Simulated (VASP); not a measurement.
# LiCl (Fm-3m) in VASP: single point with HSE06

Aim: the single point of LiCl with HSE06.

Program: VASP 6.6.1. These are calculated values, not measurements. Logs are shortened: lines on timing, memory, paths and dates and some standing lists are left out, and cuts for length are marked.

**1. The cell of the first run**

It takes space group Fm-3m (No. 225, cubic). The conventional cell has a = 5.140 Å, b = 5.140 Å, c = 5.140 Å, α = 90.00°, β = 90.00°, γ = 90.00°. Within 3.4 Å of Li (site symmetry m-3m) lie 6 Cl at 2.57 Å. Within 3.4 Å of Cl (site symmetry m-3m) lie 6 Li at 2.57 Å.

**2. Single point, HSE06**

Contents of POSCAR:

```
LiCl
1.0
    0.0000000000      2.5700000000      2.5700000000
    2.5700000000      0.0000000000      2.5700000000
    2.5700000000      2.5700000000      0.0000000000
Li Cl
1 1
Direct
    0.0000000000      0.0000000000      0.0000000000
    0.5000000000      0.5000000000      0.5000000000
```

Contents of INCAR.step1:

```
SYSTEM = LiCl
  PREC = Accurate
  ENCUT = 520
  EDIFF = 1E-5
  ISMEAR = 0
  SIGMA = 0.01
  LREAL = .FALSE.
  LASPH = .TRUE.
  NELM = 100
  ALGO = Normal
  ISIF = 2
  LWAVE = .TRUE.
  LCHARG = .FALSE.
  NBANDS = 12
  GGA = PE
  LUSENCCL = .FALSE.
```

Contents of INCAR.step2:

```
SYSTEM = LiCl
  PREC = Accurate
  ENCUT = 520
  EDIFF = 1E-6
  ISMEAR = 0
  SIGMA = 0.01
  LREAL = .FALSE.
  LASPH = .TRUE.
  NELM = 100
  ALGO = Normal
  ISIF = 2
  LWAVE = .FALSE.
  LCHARG = .FALSE.
  GGA = PE
  LHFCALC = .TRUE.
  HFSCREEN = 0.2079
  PRECFOCK = Normal
  NBANDS = 12
  ISTART = 1
  LUSENCCL = .FALSE.
```

Contents of KPOINTS:

```
Automatic mesh
0
G
  6 6 6
  0 0 0
```

Potentials or basis: VASP PAW PBE potentials, release 64 (Li_sv, Cl).

The run is started by

```bash
cat potpaw_PBE.64/Li_sv/POTCAR potpaw_PBE.64/Cl/POTCAR > POTCAR
cp INCAR.step1 INCAR
mpirun -np 1 vasp_std > vasp.out
cp INCAR.step2 INCAR
mpirun -np 1 vasp_std > vasp.out
```

OUTCAR:

```text
SYSTEM = LiCl
   PREC = Accurate
   ENCUT = 520
   EDIFF = 1E-6
   ISMEAR = 0
   LREAL = .FALSE.
   LASPH = .TRUE.
   NELM = 100
   ISIF = 2
   GGA = PE
   LHFCALC = .TRUE.
   HFSCREEN = 0.2079
   PRECFOCK = Normal
   ISTART = 1

 ion  position               nearest neighbor table
   1  0.000  0.000  0.000-   2 2.57   2 2.57   2 2.57   2 2.57   2 2.57   2 2.57
   2  0.500  0.500  0.500-   1 2.57   1 2.57   1 2.57   1 2.57   1 2.57   1 2.57

  LATTYP: Found a face centered cubic cell.
 ALAT       =     5.1400000000

  Lattice vectors:

 A1 = (   0.0000000000,   2.5700000000,   2.5700000000)
 A2 = (   2.5700000000,   0.0000000000,   2.5700000000)
 A3 = (   2.5700000000,   2.5700000000,   0.0000000000)

Analysis of symmetry for initial positions (statically):
=====================================================================
 Subroutine PRICEL returns:
 Original cell was already a primitive cell.

 Routine SETGRP: Setting up the symmetry group for a
 face centered cubic supercell.

 Subroutine GETGRP returns: Found 48 space group operations
 (whereof 48 operations were pure point group operations)
 out of a pool of 48 trial point group operations.

The static configuration has the point symmetry O_h .

Analysis of symmetry for dynamics (positions and initial velocities):
=====================================================================
 Subroutine PRICEL returns:
 Original cell was already a primitive cell.

 Routine SETGRP: Setting up the symmetry group for a
 face centered cubic supercell.

 Subroutine GETGRP returns: Found 48 space group operations
 (whereof 48 operations were pure point group operations)
 out of a pool of 48 trial point group operations.

The dynamic configuration has the point symmetry O_h .

 Subroutine INISYM returns: Found 48 space group operations
 (whereof 48 operations are pure point group operations),
 and found     1 'primitive' translations

----------------------------------------------------------------------------------------

                                     Primitive cell

  volume of cell :      33.9492

  direct lattice vectors                    reciprocal lattice vectors
     0.000000000  2.570000000  2.570000000    -0.194552529  0.194552529  0.194552529
     2.570000000  0.000000000  2.570000000     0.194552529 -0.194552529  0.194552529
     2.570000000  2.570000000  0.000000000     0.194552529  0.194552529 -0.194552529

  length of vectors
     3.634528855  3.634528855  3.634528855     0.336974865  0.336974865  0.336974865

  position of ions in fractional coordinates (direct lattice)
     0.000000000  0.000000000  0.000000000
     0.500000000  0.500000000  0.500000000

  ion indices of the primitive-cell ions
   primitive index   ion index
                 1           1
                 2           2

----------------------------------------------------------------------------------------

 KPOINTS: Automatic mesh

Automatic generation of k-mesh.
 Grid dimensions read from file:
 generate k-points for:    6    6    6

 Generating k-lattice:

  Cartesian coordinates                     Fractional coordinates (reciprocal lattice)
    -0.032425422  0.032425422  0.032425422     0.166666667  0.000000000  0.000000000
     0.032425422 -0.032425422  0.032425422     0.000000000  0.166666667  0.000000000
     0.032425422  0.032425422 -0.032425422     0.000000000  0.000000000  0.166666667

  Length of vectors
     0.056162478  0.056162478  0.056162478

  Shift w.r.t. Gamma in fractional coordinates (k-lattice)
     0.000000000  0.000000000  0.000000000

 Subroutine IBZKPT returns following result:
 ===========================================

 Found     16 irreducible k-points:

 Following reciprocal coordinates:
            Coordinates               Weight
  0.000000  0.000000  0.000000      1.000000
  0.166667  0.000000  0.000000      8.000000
  0.333333  0.000000  0.000000      8.000000
  0.500000  0.000000  0.000000      4.000000
  0.166667  0.166667  0.000000      6.000000
  0.333333  0.166667  0.000000     24.000000
[... 8 lines left out ...]
 -0.333333  0.333333  0.166667     24.000000
 -0.333333  0.500000  0.166667     12.000000
   k-points           NKPTS =     16   k-points in BZ     NKDIM =    216   number of bands    NBANDS=     12
   number of dos      NEDOS =    301   number of ions     NIONS =      2
   total plane-waves  NPLWV =  21952
   dimension x,y,z NGX =    28 NGY =   28 NGZ =   28
   dimension x,y,z NGXF=    56 NGYF=   56 NGZF=   56
   ions per type =               1   1
   NGX,Y,Z   is equivalent  to a cutoff of  12.81, 12.81, 12.81 a.u.
   NGXF,Y,Z  is equivalent  to a cutoff of  25.61, 25.61, 25.61 a.u.
 SYSTEM =  LiCl
   PREC   = accura    normal or accurate (medium, high low for compatibility)
   ISTART =      1    job   : 0-new  1-cont  2-samecut
   ICHARG =      0    charge: 1-file 2-atom 10-const
   ISPIN  =      1    spin polarized calculation?
   LNONCOLLINEAR =      F non collinear calculations
   LSORBIT =      F    spin-orbit coupling
   LASPH  =      T    aspherical Exc in radial PAW
   ENCUT  =  520.0 eV  38.22 Ry    6.18 a.u.   6.76  6.76  6.76*2*pi/ulx,y,z
   NELM   =    100;   NELMIN=  2; NELMDL=  0     # of ELM steps
   EDIFF  = 0.1E-05   stopping-criterion for ELM
   LREAL  =      F    real-space projection
   EDIFFG = 0.1E-04   stopping-criterion for IOM
   NSW    =      0    number of steps for IOM
   IBRION =     -1    ionic relax: 0-MD 1-quasi-New 2-CG
   NFREE  =      0    steps in history (QN), initial steepest desc. (CG)
   ISIF   =      2    stress and relaxation
   ISYM   =      3    0-nonsym 1-usesym 2-fastsym
   POTIM  = 0.5000    time-step for ionic-motion
   TEBEG  =    0.0;   TEEND  =   0.0 temperature during run
   PSTRESS=    0.0 pullay stress
   NELECT =      10.0000    total number of electrons
   NUPDOWN=      -1.0000    fix difference up-down
   EMIN   =  10.00;   EMAX   =-10.00  energy-range for DOS
   EFERMI =   0.00;   METHOD = LEGACY
   ISMEAR =     0;   SIGMA  =   0.01  broadening in eV -4-tet -1-fermi 0-gaus
   EFERMI_NEDOS =   21; number of points for ismear=-14 and -15
   IALGO  =     38    algorithm
   IMIX   =      1    mixing-type and parameters
     AMIX     =   0.40;   BMIX     =  1.00
     AMIX_MAG =   1.60;   BMIX_MAG =  1.00
  volume/ion in A,a.u.               =      16.97       114.55
  Fermi-wavevector in a.u.,A,eV,Ry     =   1.089260  2.058404 16.143152  1.186488
  Thomas-Fermi vector in A             =   2.225460
   LORBIT       =      0    0 simple, 1 ext, 2 COOP (PROOUT), +10 PAW based schemes
   GGA     = PE    functional components
   LHFCALC =     T    Hartree Fock is set to
   PRECFOCK=normal    Normal, Fast or Accurate (Low or Medium for compatibility)
   ENCUT4O =  -1.0   cutoff for four orbital integrals eV
   NKREDX  =     1    reduce k-point grid by
   NKREDY  =     1    reduce k-point grid by
   NKREDZ  =     1    reduce k-point grid by
   AEXX    =    0.2500 exact exchange contribution
   HFSCREEN=    0.2079 screening length (either q_TF or 0.3 A-1)
   HFSCREENC=   0.2079 screening length for correlation (either q_TF or 0.3 A-1)
   ENCUTFOCK=  -1.0 apply spherical cutoff to Coloumb kernel
   IVDW    =     0    specifies the selected vdW correction
   LEPSILON=     F    determine dielectric tensor
   LRPA    =     F    only Hartree local field effects (RPA)
 non-spin polarized calculation
 Gauss-broadening in eV      SIGMA  =   0.01
  energy-cutoff  :      520.00
  volume of cell :       33.95
 maximum number of plane-waves:       941
  NGX = 24; NGY = 24; NGZ = 24

 number of electron      10.0000007 magnetization

 Free energy of the ion-electron system (eV)
  ---------------------------------------------------
  ext. energy  EPLUGINS =         0.00000000
  ---------------------------------------------------
  free energy    TOTEN  =        -8.45868872 eV

  energy without entropy =       -8.45868872  energy(sigma->0) =       -8.45868872

 E-fermi :  -0.3271     XC(G=0):  -7.2399

 val. band max:       -0.4272825661   @ k =   0.0000   0.0000   0.0000
 cond. band min:       7.2666420359   @ k =   0.0000   0.0000   0.0000
 fundamental gap:      7.6939246019
 Fermi energy:        -0.3271327919

 k-point     1 :       0.0000    0.0000    0.0000
  band No.  band energies     occupation
      1     -46.7121      2.00000
      2     -15.0671      2.00000
      3      -0.4273      2.00000
      4      -0.4273      2.00000
      5      -0.4273      2.00000
      6       7.2666      0.00000
      7      13.0298      0.00000
      8      13.0298      0.00000
      9      13.0298      0.00000
     10      15.7565      0.00000
     11      15.7566      0.00000
     12      15.7566      0.00000

 k-point     2 :       0.1667    0.0000    0.0000
  band No.  band energies     occupation
      1     -46.7113      2.00000
      2     -14.9261      2.00000
      3      -1.3328      2.00000
      4      -0.5025      2.00000
      5      -0.5025      2.00000
      6       7.9790      0.00000
      7      11.9717      0.00000
      8      12.6241      0.00000
      9      12.6242      0.00000
     10      14.3645      0.00000
     11      14.3646      0.00000
     12      16.3776      0.00000

 k-point     3 :       0.3333    0.0000    0.0000
  band No.  band energies     occupation
      1     -46.7099      2.00000
      2     -14.6197      2.00000
      3      -2.8010      2.00000
      4      -0.6424      2.00000
      5      -0.6424      2.00000
      6       8.0090      0.00000
      7      11.1254      0.00000
      8      11.1255      0.00000
      9      12.8666      0.00000
     10      16.3349      0.00000
     11      16.3349      0.00000
     12      17.1731      0.00000

 k-point     4 :       0.5000    0.0000    0.0000
  band No.  band energies     occupation
      1     -46.7091      2.00000
      2     -14.4518      2.00000
      3      -3.4451      2.00000
      4      -0.7075      2.00000
      5      -0.7075      2.00000
      6       7.6875      0.00000
      7      10.5655      0.00000
      8      10.5655      0.00000
      9      14.2193      0.00000
     10      18.0347      0.00000
     11      18.5438      0.00000
     12      18.5438      0.00000

 k-point     5 :       0.1667    0.1667    0.0000
  band No.  band energies     occupation
      1     -46.7110      2.00000
      2     -14.8765      2.00000
      3      -1.2513      2.00000
      4      -0.7516      2.00000
      5      -0.7516      2.00000
      6       8.5042      0.00000
      7      11.4639      0.00000
      8      11.8324      0.00000
      9      13.2671      0.00000
     10      13.2671      0.00000
     11      16.3741      0.00000
     12      17.3584      0.00000
[... 108 lines left out ...]
      1     -46.7079      2.00000
      2     -14.1913      2.00000
      3      -3.5062      2.00000
      4      -1.6016      2.00000
      5      -1.6016      2.00000
      6       8.8579      0.00000
      7       9.2028      0.00000
      8      13.6575      0.00000
      9      15.3786      0.00000
     10      15.3787      0.00000
     11      18.4476      0.00000
     12      20.1120      0.00000

 k-point    14 :       0.5000    0.3333    0.1667
  band No.  band energies     occupation
      1     -46.7088      2.00000
      2     -14.3876      2.00000
      3      -2.8060      2.00000
      4      -1.8660      2.00000
      5      -1.0914      2.00000
      6      10.0683      0.00000
      7      10.4219      0.00000
      8      10.6825      0.00000
      9      13.0352      0.00000
     10      15.2484      0.00000
     11      19.1610      0.00000
     12      19.6581      0.00000

 k-point    15 :      -0.3333    0.3333    0.1667
  band No.  band energies     occupation
      1     -46.7082      2.00000
      2     -14.2654      2.00000
      3      -2.9480      2.00000
      4      -2.2581      2.00000
      5      -1.2632      2.00000
      6       9.9325      0.00000
      7      10.3924      0.00000
      8      12.0794      0.00000
      9      12.2674      0.00000
     10      16.4349      0.00000
     11      17.3123      0.00000
     12      19.8849      0.00000

 k-point    16 :      -0.3333    0.5000    0.1667
  band No.  band energies     occupation
      1     -46.7079      2.00000
      2     -14.1976      2.00000
      3      -3.1130      2.00000
      4      -2.1798      2.00000
      5      -1.5693      2.00000
      6       9.7587      0.00000
      7      10.3848      0.00000
      8      12.4967      0.00000
      9      12.5717      0.00000
     10      16.1964      0.00000
     11      18.5514      0.00000
     12      20.1528      0.00000

------------------------ aborting loop because EDIFF is reached ----------------------------------------

  FORCE on cell =-STRESS in cart. coord.  units (eV):
  Direction    XX          YY          ZZ          XY          YZ          ZX
  --------------------------------------------------------------------------------------
  -------------------------------------------------------------------------------------
  Total       -0.1174483     -0.1174483     -0.1174483      0.0000000      0.0000000      0.0000000
  in kB       -5.5427843     -5.5427843     -5.5427843      0.0000000      0.0000000      0.0000000
  external PRESSURE =      -5.5427843 kB  Pullay stress =       0.0000000 kB

 VOLUME and BASIS-vectors are now :
 -----------------------------------------------------------------------------
  energy-cutoff  :      520.00
  volume of cell :       33.95
      direct lattice vectors                 reciprocal lattice vectors
     0.000000000  2.570000000  2.570000000    -0.194552529  0.194552529  0.194552529
     2.570000000  0.000000000  2.570000000     0.194552529 -0.194552529  0.194552529
     2.570000000  2.570000000  0.000000000     0.194552529  0.194552529 -0.194552529

 POSITION                                       TOTAL-FORCE (eV/Angst)
 -----------------------------------------------------------------------------------
      0.00000      0.00000      0.00000         0.000000      0.000000      0.000000
      2.57000      2.57000      2.57000         0.000000     -0.000000     -0.000000
 -----------------------------------------------------------------------------------
    total drift:                               -0.000005      0.000002      0.000000

  FREE ENERGIE OF THE ION-ELECTRON SYSTEM (eV)
  ---------------------------------------------------
  free  energy   TOTEN  =        -8.4586887192 eV

  energy  without entropy=       -8.4586887192  energy(sigma->0) =       -8.45868872
```

Wall time 2.4 min (1 × NVIDIA H100 80GB with 1 thread of AMD EPYC 7R13 (Zen 3), shared host); peak memory 1.2 GiB.

What came out:

| Item | Value |
| --- | --- |
| Free energy | -8.4587 eV |
| Band gap on the k mesh | 7.69 eV |

Caveat: the cutoff is under 1.25 times the usual one of these potentials, so pressure, stress and relaxed cells hold a basis-set (Pulay) error; the PAW data sets were made with another functional, which shifts forces and pressure a little. A k mesh can miss the band edges.
